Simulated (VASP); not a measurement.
# TlIn (P6_3/mmc) in VASP: single point with PBE

Aim: the single point of TlIn with PBE.

Everything below comes from runs of VASP 6.6.1. Logs are shortened: lines on timing, memory, paths and dates and some standing lists are left out, and cuts for length are marked.

### Step 1. The cell of the first run

It takes space group P6_3/mmc (No. 194, hexagonal). Conventional cell: a = 5.261 Å, b = 5.261 Å, c = 6.362 Å, α = 90.00°, β = 90.00°, γ = 120.00°. Within 4.0 Å of Tl (site symmetry -6m2) lie 5 In at 3.04 to 3.18 Å. In (site symmetry -6m2) has 5 Tl at 3.04 to 3.18 Å within 4.0 Å.

### Step 2. Single point, PBE

File INCAR:

```
SYSTEM = TlIn
PREC = Accurate ; ENCUT = 520
EDIFF = 1E-7 ; ISMEAR = 0
SIGMA = 0.1 ; LREAL = .FALSE.
LASPH = .TRUE. ; NELM = 100
ALGO = Normal ; ISIF = 2
LWAVE = .FALSE. ; LCHARG = .TRUE.
GGA = PE ; LELF = .TRUE.
LVHAR = .TRUE. ; NBANDS = 34
```

File KPOINTS:

```
Automatic mesh
0
G
  12 12 8
  0 0 0
```

File POSCAR:

```
TlIn
1.0
    5.2608987455      0.0000000000      0.0000000000
   -2.6304493728      4.5560719604      0.0000000000
    0.0000000000      0.0000000000      6.3621282998
Tl In
2 2
Direct
    0.3333333333      0.6666666667      0.2500000000
    0.6666666667      0.3333333333      0.7500000000
    0.3333333333      0.6666666667      0.7500000000
    0.6666666667      0.3333333333      0.2500000000
```

Potentials or basis: VASP PAW PBE potentials, release 64 (Tl_d, In_d).

Launch:

```console
$ cat potpaw_PBE.64/Tl_d/POTCAR potpaw_PBE.64/In_d/POTCAR > POTCAR
$ mpirun -np 1 vasp_std > vasp.out
```

OUTCAR:

```text
SYSTEM = TlIn
   PREC = Accurate
   ENCUT = 520
   EDIFF = 1E-7
   ISMEAR = 0
   LREAL = .FALSE.
   LASPH = .TRUE.
   NELM = 100
   ISIF = 2
   GGA = PE

 ion  position               nearest neighbor table
   1  0.333  0.667  0.250-   4 3.04   4 3.04   4 3.04   3 3.18   3 3.18
   2  0.667  0.333  0.750-   3 3.04   3 3.04   3 3.04   4 3.18   4 3.18
   3  0.333  0.667  0.750-   2 3.04   2 3.04   2 3.04   1 3.18   1 3.18
   4  0.667  0.333  0.250-   1 3.04   1 3.04   1 3.04   2 3.18   2 3.18

  LATTYP: Found a hexagonal cell.
 ALAT       =     5.2608987455
 C/A-ratio  =     1.2093234650

  Lattice vectors:

 A1 = (   5.2608987455,   0.0000000000,   0.0000000000)
 A2 = (  -2.6304493728,   4.5560719604,   0.0000000000)
 A3 = (   0.0000000000,   0.0000000000,   6.3621282998)

Analysis of symmetry for initial positions (statically):
=====================================================================
 Subroutine PRICEL returns:
 Original cell was already a primitive cell.

 Routine SETGRP: Setting up the symmetry group for a
 hexagonal supercell.

 Subroutine GETGRP returns: Found 24 space group operations
 (whereof 12 operations were pure point group operations)
 out of a pool of 24 trial point group operations.

The static configuration has the point symmetry D_3d.
 The point group associated with its full space group is D_6h.

Analysis of symmetry for dynamics (positions and initial velocities):
=====================================================================
 Subroutine PRICEL returns:
 Original cell was already a primitive cell.

 Routine SETGRP: Setting up the symmetry group for a
 hexagonal supercell.

 Subroutine GETGRP returns: Found 24 space group operations
 (whereof 12 operations were pure point group operations)
 out of a pool of 24 trial point group operations.

The dynamic configuration has the point symmetry D_3d.
 The point group associated with its full space group is D_6h.

 Subroutine INISYM returns: Found 24 space group operations
 (whereof 12 operations are pure point group operations),
 and found     1 'primitive' translations

----------------------------------------------------------------------------------------

                                     Primitive cell

  volume of cell :     152.4941

  direct lattice vectors                    reciprocal lattice vectors
     5.260898745  0.000000000  0.000000000     0.190081590  0.109743657  0.000000000
    -2.630449373  4.556071960  0.000000000     0.000000000  0.219487315  0.000000000
[... 92 lines left out ...]
   NSW    =      0    number of steps for IOM
   IBRION =     -1    ionic relax: 0-MD 1-quasi-New 2-CG
   NFREE  =      0    steps in history (QN), initial steepest desc. (CG)
   ISIF   =      2    stress and relaxation
   ISYM   =      2    0-nonsym 1-usesym 2-fastsym
   POTIM  = 0.5000    time-step for ionic-motion
   TEBEG  =    0.0;   TEEND  =   0.0 temperature during run
   PSTRESS=    0.0 pullay stress
   NELECT =      52.0000    total number of electrons
   NUPDOWN=      -1.0000    fix difference up-down
   EMIN   =  10.00;   EMAX   =-10.00  energy-range for DOS
   EFERMI =   0.00;   METHOD = LEGACY
   ISMEAR =     0;   SIGMA  =   0.10  broadening in eV -4-tet -1-fermi 0-gaus
   EFERMI_NEDOS =   21; number of points for ismear=-14 and -15
   IALGO  =     38    algorithm
   IMIX   =      4    mixing-type and parameters
     AMIX     =   0.40;   BMIX     =  1.00
     AMIX_MAG =   1.60;   BMIX_MAG =  1.00
  volume/ion in A,a.u.               =      38.12       257.27
  Fermi-wavevector in a.u.,A,eV,Ry     =   1.143734  2.161344 17.798149  1.308127
  Thomas-Fermi vector in A             =   2.280428
   LORBIT       =      0    0 simple, 1 ext, 2 COOP (PROOUT), +10 PAW based schemes
   GGA     = PE    functional components
   LHFCALC =     F    Hartree Fock is set to
   AEXX    =    0.0000 exact exchange contribution
   IVDW    =     0    specifies the selected vdW correction
   LEPSILON=     F    determine dielectric tensor
   LRPA    =     F    only Hartree local field effects (RPA)
 non-spin polarized calculation
 Gauss-broadening in eV      SIGMA  =   0.10
  energy-cutoff  :      520.00
  volume of cell :      152.49
 maximum number of plane-waves:      4132
 NGX is ok and might be reduce to    40
   NGX = 19   NGY = 19   NGZ = 23

 number of electron      52.0000016 magnetization

 Free energy of the ion-electron system (eV)
  ---------------------------------------------------
  ext. energy  EPLUGINS =         0.00000000
  ---------------------------------------------------
  free energy    TOTEN  =        -8.68021292 eV

  energy without entropy =       -8.67060482  energy(sigma->0) =       -8.67540887

 E-fermi :   4.0412     XC(G=0):  -8.3697

 val. band max:        4.0031209769   @ k =   0.4167   0.1667   0.1250
 cond. band min:       4.0433735255   @ k =   0.3333   0.2500   0.1250
 fundamental gap:      0.0402525486
 Fermi energy:         4.0411692687

 k-point     1 :       0.0000    0.0000    0.0000
  band No.  band energies     occupation
      1     -10.7219      2.00000
      2     -10.7146      2.00000
      3     -10.6591      2.00000
      4     -10.6591      2.00000
      5     -10.6567      2.00000
      6     -10.6567      2.00000
[... 877 lines left out ...]
     33       9.8599      0.00000
     34      10.3500      0.00000

 [... further k-points ...]

------------------------ aborting loop because EDIFF is reached ----------------------------------------

  FORCE on cell =-STRESS in cart. coord.  units (eV):
  Direction    XX          YY          ZZ          XY          YZ          ZX
  --------------------------------------------------------------------------------------
  -------------------------------------------------------------------------------------
  Total       -0.0057145     -0.0057145     -0.0651817      0.0000000     -0.0000000      0.0000000
  in kB       -0.0600397     -0.0600397     -0.6848312      0.0000000     -0.0000000      0.0000000
  external PRESSURE =      -0.2683036 kB  Pullay stress =       0.0000000 kB

 VOLUME and BASIS-vectors are now :
 -----------------------------------------------------------------------------
  energy-cutoff  :      520.00
  volume of cell :      152.49
      direct lattice vectors                 reciprocal lattice vectors
     5.260898745  0.000000000  0.000000000     0.190081590  0.109743657  0.000000000
    -2.630449373  4.556071960  0.000000000     0.000000000  0.219487315  0.000000000
     0.000000000  0.000000000  6.362128300     0.000000000  0.000000000  0.157180106

 POSITION                                       TOTAL-FORCE (eV/Angst)
 -----------------------------------------------------------------------------------
     -0.00000      3.03738      1.59053         0.000000      0.000000     -0.000000
      2.63045      1.51869      4.77160        -0.000000     -0.000000      0.000000
     -0.00000      3.03738      4.77160        -0.000000      0.000000     -0.000000
      2.63045      1.51869      1.59053         0.000000      0.000000      0.000000
 -----------------------------------------------------------------------------------
    total drift:                                0.000000      0.000000      0.000000

  FREE ENERGIE OF THE ION-ELECTRON SYSTEM (eV)
  ---------------------------------------------------
  free  energy   TOTEN  =        -8.6802129205 eV

  energy  without entropy=       -8.6706048225  energy(sigma->0) =       -8.67540887
```

Wall time 4.7 min (1 thread of AMD EPYC 9R14 (Zen 4), shared host); peak memory 0.51 GiB.

Results:

```
Free energy            : -8.6802 eV
Pressure               : 0.0 GPa
Band gap on the k mesh : zero (bands 26 and 27 overlap by 1.49 eV)
```

Levels at points of the mesh, in eV from the Fermi level:
```
           k point  band 24  band 25  band 26  band 27  band 28  band 29
(0.00, 0.00, 0.00)    -2.71    -0.42    -0.42     0.29     1.78     2.02
(0.50, 0.00, 0.00)    -3.15    -1.55    -1.49    -0.30     0.18     0.96
(0.00, 0.00, 0.50)    -2.09     0.55     0.55     0.55     0.55     1.54
(0.50, 0.00, 0.50)    -5.04    -0.52    -0.52     1.05     1.05     2.70
```

Caveat: spin-orbit coupling is left out, which moves the levels of the heavy elements.

The gap in the log of VASP goes by the Fermi energy; the results here count the filled bands.